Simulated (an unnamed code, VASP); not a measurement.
# Ti2CO2 in two plane-wave programs

Aim: how closely do two programs agree when they are given the same cell, functional and k mesh? The structure shown is the end of the unnamed-code relaxation below.

Calculated with the unnamed code; plane waves, with VASP 6.6.1 beside it; PBE.

### Step 1. The starting structure

The cell holds 5 atoms: 1 C, 2 Ti and 2 O. Cell: a = 3.029 Å, b = 3.029 Å, c = 32.600 Å, α = 90.0°, β = 90.0°, γ = 120.0°. Vacuum lies along c.

### Step 2. The unnamed code: relaxation, PBE

The unnamed code runs on its PAW soft_1 files.

This run makes the geometry at which the two programs are then compared.

input.yaml

```yaml
crystal:
  lattice:
    - [3.0293539767, 0.0, 0.0]
    - [-1.5146769883, 2.6234975009, 0.0]
    - [0.0, 0.0, 32.6]
  atoms:
    - { symbol: C, position: [0.0, 0.0, 0.3067484663] }
    - { symbol: Ti, position: [0.3333333333, 0.6666666667, 0.3468271589] }
    - { symbol: Ti, position: [0.6666666667, 0.3333333333, 0.2666697736] }
    - { symbol: O, position: [0.6666666667, 0.3333333333, 0.3746411] }
    - { symbol: O, position: [0.3333333333, 0.6666666667, 0.2388558325] }
  periodic: [true, true, false]
kpoints:
  mp_grid: { grid: [15, 15, 1] }
hamiltonian:
  xc: pbe
  pseudopotentials: { kind: paw, paw: { folder: soft_1 } }
scf:
  occupations: { method: gaussian, width: 0.02 }
output:
  forces: true
  stress: true
  eigenvalues: true
  write_density: true
  write_potential: true
  elf: true
  volumetric_format: npy
relax:
  adjacent_minimum: "off"
  f_tol: 0.005
  max_steps: 80
  cell: { stress_2d_tol: 0.02 }
```

The run is started by

```
$ dft run input.yaml --threads 4 --pin off --max-ram 16384MiB --backend cpu --events-out ev --progress --plain --runs-dir out
```

Numbers of over 12 decimals in the logs are rounded to 6 here.

The program printed:

```text
Engine: dft, aarch64-unknown-linux-gnu
Pseudopotentials: kind: paw
Pseudopotential: C, paw, valence charge 4, recommended cutoff 420 eV (normal), soft_1/C.paw
Pseudopotential: Ti, paw, valence charge 12, recommended cutoff 420 eV (normal), soft_1/Ti.paw
Pseudopotential: O, paw, valence charge 6, recommended cutoff 420 eV (normal), soft_1/O.paw
Functional definition: PBE
  parameter kappa = 0.804
  parameter beta = 0.066725
  exchange = pbe_x(kappa = kappa, mu = beta*pi^2/3)
  correlation = pbe_c(beta = beta)
Crystal: 5 atoms, lattice volume = 259.089 Å³
Basis set: ecut = 420 eV, 4993 PW (Γ), exchange–correlation on 48×48×450 points (8 copies of the dense FFT grid, shifted against one another)
Bands: 25, of which v1, the nominal top of the filled ones, is band 20 counted from 1 (19 counted from 0)
Symmetry: 12 space group operations
Space group: P-3m1 (ITA 164), of the structure as read, at distance tolerance 6.4e-5 Å
k-points: 27 of 225
Non-local potential: C, projectors of the file, l = 0: 2, l = 1: 2, l = 2: 1
Non-local potential: Ti, projectors of the file, l = 0: 3, l = 1: 2, l = 2: 3, l = 3: 1
Non-local potential: O, projectors of the file, l = 0: 2, l = 1: 2, l = 2: 1
PAW form: soft (Blöchl's): semilocal exchange-correlation on the pseudo side does not see the compensation charge
PAW one-centre angular grid: C, 110 points (default); XC on 64 Gauss nodes
PAW one-centre angular grid: Ti, 590 points (default); XC on 64 Gauss nodes
PAW one-centre angular grid: O, 110 points (default); XC on 64 Gauss nodes
Initial density: superposition of atomic densities (neutral atoms: chi_scale 0, normalization atom)
Initial wavefunctions: pseudopotential atomic-orbital guess
Functional: x = pbe(κ = 0.804, μ = 0.219515), c = pbe(β = 0.066725)
SCF iter   1: F=—  HF=-6397.697824 eV  |F-HF|=—  |Δ(HF+E_count)|=         —  Δρ=1.01e-1  dr2=3.13e1  ethr=3.10e-3  ⟨swp⟩=11.3  Hψ=4859  notcnv=0
preconditioner: auto → Resta (q_TF=auto, 1.998 Å⁻¹)  ε∞=2.0  [insulator: Δε(μ)=2.854 eV  Ē_g=11.189 eV  σ=0.020 eV  W_gap=1.00  n_scr=20 (ndim 8)  ℏωp=11.3 eV  f_vac=0.756  D(μ)=0.00/eV (n_scr^D=0)  ε∞_Penn≈2.0  vacuum switching on, ρ_ref=9.1e-3 e/Å³]
SCF iter   2: F=—  HF=-6395.147592 eV  |F-HF|=—  |Δ(HF+E_count)|=    2.55e0  Δρ=1.19e-1  dr2=4.04e1  ethr=3.10e-3  ⟨swp⟩=6.2  Hψ=2473  notcnv=0  defer=27
preconditioner: auto → LDOS  [insulator: Δε(μ)=0.133 eV  Ē_g=7.141 eV  σ=0.020 eV  W_gap=0.51  n_scr=20 (ndim 8)  ℏωp=11.3 eV  f_vac=0.763  D(μ)=4.31/eV (n_scr^D=18)  ε∞_Penn≈3.5  β→1.0]
SCF iter   3: F=—  HF=-6390.615504 eV  |F-HF|=—  |Δ(HF+E_count)|=    4.53e0  Δρ=1.87e-2  dr2=1.02e0  ethr=3.10e-3  ⟨swp⟩=5.0  Hψ=2209  notcnv=0  defer=23
SCF iter   4: F=—  HF=-6390.430989 eV  |F-HF|=—  |Δ(HF+E_count)|=   1.85e-1  Δρ=4.69e-3  dr2=7.15e-2  ethr=2.54e-3  ⟨swp⟩=3.3  Hψ=1349  notcnv=0  defer=26
SCF iter   5: F=—  HF=-6390.446268 eV  |F-HF|=—  |Δ(HF+E_count)|=   1.53e-2  Δρ=4.86e-3  dr2=8.53e-2  ethr=1.79e-4  ⟨swp⟩=4.5  Hψ=1829  notcnv=0  defer=28
SCF iter   6: F=—  HF=-6390.432064 eV  |F-HF|=—  |Δ(HF+E_count)|=   1.42e-2  Δρ=2.11e-3  dr2=1.27e-2  ethr=1.79e-4  ⟨swp⟩=3.2  Hψ=1230  notcnv=0  defer=27
SCF iter   7: F=—  HF=-6390.430178 eV  |F-HF|=—  |Δ(HF+E_count)|=   1.89e-3  Δρ=4.26e-4  dr2=3.08e-4  ethr=3.17e-5  ⟨swp⟩=3.2  Hψ=1641  notcnv=0  defer=27
SCF iter   8: F=—  HF=-6390.430039 eV  |F-HF|=—  |Δ(HF+E_count)|=   1.39e-4  Δρ=1.64e-4  dr2=6.19e-5  ethr=7.70e-7  ⟨swp⟩=3.7  Hψ=1700  notcnv=0  defer=27
SCF iter   9: F=—  HF=-6390.430061 eV  |F-HF|=—  |Δ(HF+E_count)|=   2.17e-5  Δρ=5.01e-5  dr2=5.89e-6  ethr=1.55e-7  ⟨swp⟩=3.3  Hψ=1411  notcnv=0  defer=27
SCF iter  10: F=—  HF=-6390.430061 eV  |F-HF|=—  |Δ(HF+E_count)|=   5.12e-7  Δρ=1.28e-5  dr2=3.35e-7  ethr=1.47e-8  ⟨swp⟩=3.2  Hψ=1475  notcnv=0  defer=27
[...]
SCF 1 converged in 13 iterations: F = -6390.430061 eV  dr2 = 3.13e-11
  greatest PAW one-centre occupation: 0.999 electrons in one spin orbital (limit 2), on the Ti atom at site 2 (counted from 0), in its partial waves of l = 0
[...]
SCF iter   5: F=—  HF=-6390.430092 eV  |F-HF|=—  |Δ(HF+E_count)|=   7.65e-9  Δρ=3.63e-6  dr2=2.22e-8  ethr=4.69e-10  ⟨swp⟩=2.9  Hψ=1127  notcnv=0
SCF iter   6: F=-6390.430092 eV  HF=-6390.430092 eV  |F-HF|=1.31e-10  |Δ(HF+E_count)|=   2.56e-9  Δρ=8.25e-7  dr2=1.62e-9  ethr=1.30e-11  ⟨swp⟩=14.3  Hψ=6322  notcnv=0
SCF 2 converged in 6 iterations: F = -6390.430092 eV  dr2 = 1.62e-9
relax step   2: F+E_penalty+E_count = -6390.43009189 eV  Δ(F+E_penalty+E_count) = -3.130e-5 eV  max|allowed force component| = 3.606e-3 eV/Å  Δτ_max = 0.0009 Å  P = +0.005 N/m  Ω = 259.022 Å³  energy of the carried Pulay correction = +3.010e-5 eV  fix = [c, alpha, beta]  reactions: c +0.000 N/m  (6 SCF iters, dr2 threshold 5.21e-9 eV, accepted)
Initial wavefunctions: pseudopotential atomic-orbital guess (no wavefunctions were taken with the density)
iter 1 solved again at ethr=3.62e-8 eV; its pass at ethr=3.10e-3 eV (dr2=1.45e-5 eV) is discarded
SCF iter   1: F=—  HF=-6390.430048 eV  |F-HF|=—  |Δ(HF+E_count)|=         —  Δρ=1.41e-6  dr2=2.74e-9  ethr=3.62e-8  ⟨swp⟩=6.5  Hψ=7915  notcnv=0
preconditioner: auto → Resta (q_TF=auto, 1.998 Å⁻¹)  ε∞=2.7  [insulator: Δε(μ)=0.336 eV  Ē_g=8.632 eV  σ=0.020 eV  W_gap=1.00  n_scr=20 (ndim 8)  ℏωp=11.3 eV  f_vac=0.775  D(μ)=0.00/eV (n_scr^D=0)  ε∞_Penn≈2.7  vacuum switching on, ρ_ref=5.4e-3 e/Å³]
SCF iter   2: F=—  HF=-6390.430074 eV  |F-HF|=—  |Δ(HF+E_count)|=   2.62e-5  Δρ=1.18e-6  dr2=3.59e-9  ethr=6.85e-12  ⟨swp⟩=5.5  Hψ=2561  notcnv=0
SCF iter   3: F=—  HF=-6390.430074 eV  |F-HF|=—  |Δ(HF+E_count)|=  3.94e-10  Δρ=4.83e-7  dr2=5.59e-10  ethr=6.85e-12  ⟨swp⟩=2.4  Hψ=1029  notcnv=0
SCF iter   4: F=—  HF=-6390.430074 eV  |F-HF|=—  |Δ(HF+E_count)|=  1.40e-10  Δρ=1.66e-7  dr2=8.29e-11  ethr=1.40e-12  ⟨swp⟩=3.4  Hψ=1427  notcnv=0
SCF iter   5: F=—  HF=-6390.430074 eV  |F-HF|=—  |Δ(HF+E_count)|=  8.28e-11  Δρ=9.92e-8  dr2=1.40e-11  ethr=1.00e-12  ⟨swp⟩=1.6  Hψ=749  notcnv=0
SCF iter   6: F=—  HF=-6390.430074 eV  |F-HF|=—  |Δ(HF+E_count)|=  9.09e-13  Δρ=5.85e-8  dr2=5.43e-12  ethr=1.00e-12  ⟨swp⟩=10.9  Hψ=4390  notcnv=0
SCF iter   7: F=-6390.430074 eV  HF=-6390.430074 eV  |F-HF|=2.27e-11  |Δ(HF+E_count)|=  1.18e-11  Δρ=3.18e-8  dr2=1.88e-12  ethr=1.00e-12  ⟨swp⟩=7.6  Hψ=3233  notcnv=0
SCF 3 converged in 7 iterations: F = -6390.430074 eV  dr2 = 1.88e-12
relax step   3: F+E_penalty+E_count = -6390.43007427 eV  Δ(F+E_penalty+E_count) = +1.762e-5 eV  max|allowed force component| = 3.601e-3 eV/Å  Δτ_max = 0.0000 Å  P = +0.004 N/m  Ω = 259.022 Å³  fix = [c, alpha, beta]  reactions: c +0.000 N/m  stress off target by 4.32e-3 N/m on what of the cell is left free  SCF on the basis re-selected at this cell (its energy is not comparable with the rows above)  (7 SCF iters)
basis re-selected at this cell: Δ(F+E_penalty+E_count) = +1.762e-5 eV, ΔP = -0.001 N/m vs the last step (what re-selecting the basis moved, of the pressure what is left beyond the Pulay correction that the steps carried, after the strain that the cell walked since its last selection, with what the two solves' SCF thresholds leave and, on support functions, any second-order correction that the steps lacked; it is no m [...]
WARN: The output density's exchange-correlation potential varies sharply where the density is thin. Do not read a vacuum level from v_tot or v_xc, or from such a field of the output density. On a cell that repeats whose density bears no net charge and no dipole along the vacuum's axis use v_es (v_loc + v_h of the components); under efield.dipole_correction with no amplitude use v_es + v_field, which holds any externa [...]
SCF converged after 7 iterations
Free energy (F): -6390.430074 eV
Harris-Foulkes:  -6390.430074 eV  (|F-HF|=2.27e-11)
Internal energy: -6390.430074 eV  (E = F + TS)
E sigma→0 (E₀):  -6390.430074 eV
Fermi energy:    -5.624871 eV
--- Per-component energies (eV) ---
  E_band       = -1034.909968
  E_kinetic    = 981.199898
  E_local      = -116519.688263  (includes V_loc(G=0)·N_el)
  E_nonlocal   = 244.277904
  E_hartree    = 57614.288692
  E_xc         = -424.493075
  E_vxc        = -534.253814  (∫ρ·V_xc dr)
  E_paw        = -2505.319418  (= ΣΔE_a)
  E_vpaw       = -435.024566  (= ΣTr[D̂ρ^β])
  E_aug_tail   = 0.001428  (compensation charges beyond the density's cutoff)
  E_ewald      = 54219.302760
  E_smearing   = -0.000000  (= −TS)
  E_closure    = -0.000000  (closes the sum)
  Σ components = -6390.430074   (vs F -6390.430074, Δ=0.00e0)
--- Forces (eV/Å), atoms counted from 1 ---
  atom   1  C      0.00000000     0.00000000     0.00000000
  atom   2  Ti    -0.00000000     0.00000000    -0.00232797
  atom   3  Ti     0.00000000    -0.00000000     0.00232797
  atom   4  O     -0.00000000     0.00000000    -0.00360075
  atom   5  O      0.00000000    -0.00000000     0.00360075
  max |Σ_I F_I| component: 2.31e-17 eV/Å
--- 2D stress c σ (N/m, compression-positive) ---
        0.004319       0.000000       0.000000
        0.000000       0.004319      -0.000000
        0.000000      -0.000000       0.000000
  P = ½ c Tr σ = 0.0043 N/m
--- Band table (eV; the first three rows and the last of 27) ---
  k-point 0: bands = [... 16 lower, -10.2681, -6.9118, -5.7920, -5.7920, -5.1562, -5.1562, -4.3480, -4.3480, ... 1 higher]
  k-point 1: bands = [... 16 lower, -10.1502, -6.8291, -6.3284, -6.1384, -4.9645, -4.8108, -4.4619, -4.3321, ... 1 higher]
  k-point 2: bands = [... 16 lower, -9.9121, -7.2299, -6.7319, -6.6171, -5.0445, -4.5044, -4.2804, -4.1036, ... 1 higher]
  k-point 26: bands = [... 16 lower, -9.8836, -8.9227, -8.6162, -8.6162, -4.6543, -4.2331, -4.2331, -3.4331, ... 1 higher]
--- Relaxed structure (2 steps of the walk, 2 accepted, 1 SCFs on fresh bases) ---
  F+E_penalty+E_count = -6390.43007427 eV   max|allowed force component| = 3.601e-3 eV/Å   (the final SCF, on the basis selected at the relaxed cell)
  cell:  # Å, volume = 259.0221 Å³
    - [3.028965, -2.8863898319679647e-11, 0]
    - [-1.514483, 2.623161, 0]
    - [0, 0, 32.6]
  atoms:
    - { symbol: C, position: [0, 0, 0.30674846626] }
    - { symbol: Ti, position: [0.333333, 0.666667, 0.346849] }
    - { symbol: Ti, position: [0.666667, 0.333333, 0.266648] }
    - { symbol: O, position: [0.666667, 0.333333, 0.374668] }
    - { symbol: O, position: [0.333333, 0.666667, 0.238829] }
```

Run time: 15 s. Hardware: 4 threads of Arm Neoverse V1, shared host; peak memory 0.68 GiB.

### Step 3. VASP: single point, PBE, pair 1

The same cell, functional, mesh and smearing now go to VASP, with its own data sets.

Lines of VASP's logs that name or quote its potential files are left out.

INCAR

```
SYSTEM = Ti2CO2
PREC = Accurate
ENCUT = 520
EDIFF = 1E-06
NELM = 120
ISMEAR = 0
SIGMA = 0.02
LREAL = .FALSE.
ALGO = Normal
GGA = PE
NBANDS = 26
LASPH = .TRUE.
LORBIT = 11
LWAVE = .FALSE.
LCHARG = .FALSE.
ISIF = 2
LDIPOL = .TRUE.
IDIPOL = 3
DIPOL = 0.5 0.5 0.307
LVHAR = .TRUE.
GGA_COMPAT = .FALSE.
EFERMI = MIDGAP
NELMDL = -8
KPAR = 2
```

POSCAR

```
Ti2CO2
1.0
    3.0289651533      0.0000000000      0.0000000000
   -1.5144825766      2.6231607700      0.0000000000
    0.0000000000      0.0000000000     32.6000000000
C Ti O
1 2 2
Direct
    0.0000000000      0.0000000000      0.3067484663
    0.3333333333      0.6666666667      0.3468488559
    0.6666666667      0.3333333333      0.2666480766
    0.6666666667      0.3333333333      0.3746676421
    0.3333333333      0.6666666667      0.2388292904
```

KPOINTS

```
Automatic mesh
0
Gamma
15 15 1
0 0 0
```

Potentials, in the order of the species: C, Ti_sv and O (PBE family, release 64).

The run is started by

```
$ mpirun -np 2 vasp_std
```

The program printed:

```text
[banner, memory and clock lines left out]
running    2 mpi-ranks, on    1 nodes
 distrk:  each k-point on    1 cores,    2 groups
 distr:  one band on    1 cores,    1 groups

 POSCAR found type information on POSCAR C TiO
 POSCAR found :  3 types and       5 ions
 LDA part: xc-table for (Slater+PW92), standard interpolation
 POSCAR, INCAR and KPOINTS ok, starting setup
 FFT: planning ... GRIDC
 FFT: planning ... GRID_SOFT
 FFT: planning ... GRID
 WAVECAR not read
 entering main loop
       N       E                     dE             d eps       ncg     rms          rms(c)
DAV:   1     0.451262955053E+03    0.45126E+03   -0.20240E+04  1716   0.133E+03
DAV:   2     0.161740245099E+02   -0.43509E+03   -0.42636E+03  1780   0.393E+02
DAV:   3    -0.532352640282E+02   -0.69409E+02   -0.68721E+02  2074   0.155E+02
DAV:   4    -0.591423116477E+02   -0.59070E+01   -0.59001E+01  2224   0.416E+01
DAV:   5    -0.595229978083E+02   -0.38069E+00   -0.38066E+00  2044   0.795E+00
DAV:   6    -0.595324182057E+02   -0.94204E-02   -0.94203E-02  2216   0.157E+00
DAV:   7    -0.595327811802E+02   -0.36297E-03   -0.36297E-03  2028   0.222E-01
DAV:   8    -0.595327864315E+02   -0.52513E-05   -0.52513E-05  2208   0.353E-02    0.284E+01
DAV:   9    -0.466119952095E+02    0.12921E+02   -0.12575E+02  1884   0.895E+01    0.130E+01
DAV:  10    -0.455540700836E+02    0.10579E+01   -0.34060E+01  1850   0.405E+01    0.823E+00
DAV:  11    -0.452066725069E+02    0.34740E+00   -0.68515E+00  1792   0.223E+01    0.365E+00
DAV:  12    -0.450453084708E+02    0.16136E+00   -0.11813E+00  1792   0.867E+00    0.978E-01
DAV:  13    -0.450485771424E+02   -0.32687E-02   -0.14082E-01  1872   0.329E+00    0.654E-01
DAV:  14    -0.450419568735E+02    0.66203E-02   -0.54338E-02  1888   0.184E+00    0.154E-01
[...]
DAV:  21    -0.450422635522E+02   -0.92524E-04   -0.20176E-05  1512   0.277E-02    0.536E-03
DAV:  22    -0.450423541822E+02   -0.90630E-04   -0.11127E-05  1436   0.193E-02    0.232E-03
DAV:  23    -0.450423795747E+02   -0.25393E-04   -0.13702E-06  1074   0.617E-03    0.858E-04
DAV:  24    -0.450423909743E+02   -0.11400E-04   -0.66119E-07   868   0.372E-03    0.708E-04
DAV:  25    -0.450423961274E+02   -0.51531E-05   -0.32470E-07   868   0.310E-03    0.340E-04
DAV:  26    -0.450423972910E+02   -0.11637E-05   -0.44617E-08   710   0.131E-03    0.207E-04
DAV:  27    -0.450423983164E+02   -0.10254E-05   -0.36921E-08   724   0.106E-03    0.955E-05
DAV:  28    -0.450423986392E+02   -0.32281E-06   -0.13471E-08   702   0.605E-04
   1 F= -.45042399E+02 E0= -.45042399E+02  d E =-.478898E-33
```

OUTCAR, selected parts (step 3):

```text
ion  position               nearest neighbor table
   1  0.000  0.000  0.307-   2 2.18   2 2.18   2 2.18   3 2.18   3 2.18   3 2.18
   2  0.333  0.667  0.347-   4 1.97   4 1.97   4 1.97   1 2.18   1 2.18   1 2.18
   3  0.667  0.333  0.267-   5 1.97   5 1.97   5 1.97   1 2.18   1 2.18   1 2.18
   4  0.667  0.333  0.375-   2 1.97   2 1.97   2 1.97
   5  0.333  0.667  0.239-   3 1.97   3 1.97   3 1.97

  LATTYP: Found a hexagonal cell.
 ALAT       =     3.0289651533
 C/A-ratio  =    10.7627517486

 Subroutine GETGRP returns: Found 12 space group operations
 (whereof  6 operations were pure point group operations)

The static configuration has the point symmetry C_3v.
 The point group associated with its full space group is D_3d.

 Found     27 irreducible k-points:

   k-points           NKPTS =     27   k-points in BZ     NKDIM =     27   number of bands    NBANDS=     26

   dimension x,y,z NGX =    24 NGY =   24 NGZ =  250
   dimension x,y,z NGXF=    48 NGYF=   48 NGZF=  500

   ENCUT  =  520.0 eV  38.22 Ry    6.18 a.u.   5.63  5.63 60.61*2*pi/ulx,y,z

   NELECT =      40.0000    total number of electrons

 k-points in reciprocal lattice and weights: Automatic mesh
   0.00000000  0.00000000  0.00000000       0.004
   0.06666667  0.00000000  0.00000000       0.027
   0.13333333  0.00000000  0.00000000       0.027
   0.20000000 -0.00000000  0.00000000       0.027
   0.26666667  0.00000000  0.00000000       0.027
   0.33333333  0.00000000  0.00000000       0.027
   0.40000000 -0.00000000  0.00000000       0.027
   0.46666667 -0.00000000  0.00000000       0.027
   0.06666667  0.06666667  0.00000000       0.027
[...]
0.33333333  0.26666667  0.00000000       0.053
   0.33333333  0.33333333  0.00000000       0.009

 dipolmoment           0.000000      0.000000      0.000003 electrons x Angstroem

 average (electrostatic) potential at core
       1 -56.8998       2 -84.9080       3 -84.9081       4 -78.9802       5 -78.9802

 E-fermi :  -2.9452

 k-point     1 :       0.0000    0.0000    0.0000
  band No.  band energies     occupation
    ...
     16      -7.7867      2.00000
     17      -7.5729      2.00000
     18      -4.2345      2.00000
     19      -3.1112      2.00000
     20      -3.1112      2.00000
     21      -2.4839      0.00000
     22      -2.4839      0.00000
     23      -1.6774      0.00000
     24      -1.6774      0.00000
     25      -1.6019      0.00000
    ...

 k-point     2 :       0.0667    0.0000    0.0000
  band No.  band energies     occupation
    ...
     16      -7.7644      2.00000
     17      -7.4558      2.00000
     18      -4.1507      2.00000
     19      -3.6481      2.00000
     20      -3.4584      2.00000
     21      -2.2913      0.00000
     22      -2.1372      0.00000
     23      -1.7911      0.00000
     24      -1.6618      0.00000
     25      -1.3367      0.00000
    ...

 k-point     3 :       0.1333    0.0000    0.0000
  band No.  band energies     occupation
    ...
     16      -7.7047      2.00000
     17      -7.2183      2.00000
     18      -4.5488      2.00000
     19      -4.0506      2.00000
     20      -3.9362      2.00000
     21      -2.3713      0.00000
     22      -1.8317      0.00000
     23      -1.6096      0.00000
     24      -1.4324      0.00000
     25      -1.0214      0.00000
    ...

  Total        0.2354082      0.2354082      0.0646675      0.0000000      0.0000000     -0.0000000
  in kB        1.4561143      1.4561143      0.3999997      0.0000000      0.0000000     -0.0000000
  external PRESSURE =       1.1040761 kB  Pullay stress =       0.0000000 kB

  energy-cutoff  :      520.00
  volume of cell :      259.02
      direct lattice vectors                 reciprocal lattice vectors
     3.028965153  0.000000000  0.000000000     0.330145759  0.190609743  0.000000000
    -1.514482577  2.623160770  0.000000000     0.000000000  0.381219486  0.000000000
     0.000000000  0.000000000 32.600000000     0.000000000  0.000000000  0.030674847

 POSITION                                       TOTAL-FORCE (eV/Angst)
 -----------------------------------------------------------------------------------
      0.00000      0.00000     10.00000         0.000000      0.000000     -0.000000
     -0.00000      1.74877     11.30727        -0.000000      0.000000     -0.036052
      1.51448      0.87439      8.69273         0.000000     -0.000000      0.036052
      1.51448      0.87439     12.21417        -0.000000      0.000000      0.048626
     -0.00000      1.74877      7.78583         0.000000     -0.000000     -0.048626
 -----------------------------------------------------------------------------------
    total drift:                               -0.000000     -0.000000      0.000374

  FREE ENERGIE OF THE ION-ELECTRON SYSTEM (eV)
  ---------------------------------------------------
  free  energy   TOTEN  =       -45.0423986392 eV

  energy  without entropy=      -45.0423986392  energy(sigma->0) =      -45.04239864

 vacuum level on the upper side and lower side of the slab         2.705         2.705

 total charge
# of ion       s       p       d       tot
------------------------------------------
    1        0.887   1.532   0.000   2.419
    2        2.204   6.265   1.839  10.308
    3        2.204   6.265   1.839  10.308
    4        1.578   3.452   0.000   5.030
    5        1.578   3.452   0.000   5.030
--------------------------------------------------
tot          8.452  20.964   3.679  33.095

[... 3 further parts left out ...]
```

This run has no spin polarisation, so a moment on Ti, if there is one, isn't seen.

[end of part 1 of 2]

[Lines on the potential files, build, host, timing and source positions are cut from VASP's logs without a mark.]

[Logs are printed without paths, hosts, clocks, repeated set-up lines and the standing remarks that a program may print on its own settings, such as how far it seeks lower states.]

[Hosts, paths, dates, database ids (printed as entryN), source tags and the programs' standing remarks are cut or masked in the printed files.]

[VASP runs that did not converge can be left out without a line of their own.]
